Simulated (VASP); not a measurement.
A convergence study with VASP on PbO (litharge): one setting is varied, all else stays as given below, so the limit is that of these other settings.

```yaml
crystal:
  lattice:
    - [3.98000, 0.00000, 0.00000]
    - [0.00000, 3.98000, 0.00000]
    - [0.00000, 0.00000, 5.02000]
  atoms:
    - { symbol: Pb, position: [0.50000, 0.00000, 0.76500] }
    - { symbol: Pb, position: [0.00000, 0.50000, 0.23500] }
    - { symbol: O, position: [0.50000, 0.50000, 0.00000] }
    - { symbol: O, position: [0.00000, 0.00000, 0.00000] }
```

Computed with PBE GGA, VASP's PBE PAW potentials (set 64) (plane waves; VASP). The tightest run used: 700 eV cut-off, 4×4×3 Γ-centred mesh, Gaussian smearing of 0.010 eV, potentials Pb_d O.

```tsv
setting	mean ε∞	highest Γ mode (cm⁻¹)	plane waves
ENCUT = 300	6.62	398.1	950
ENCUT = 400	6.65	430.6	1465
ENCUT = 500	6.67	424.9	2035
```

Q: These are the cheaper rows. Estimate the results at ENCUT = 700, and how far the last row shown lies from them.

A: 
| quantity | tightest run | last row shown is off by |
|---|---|---|
| mean ε∞ | 6.67 | 0.00 |
| highest Γ mode (cm⁻¹) | 425.6 | about -1 |

The compound is PbO in the litharge structure. Neither the cell nor the atoms were relaxed at this level: forces of 0.47 eV/Å remain on the Pb atoms, so the modes are those of this fixed geometry, not of the PBE minimum.
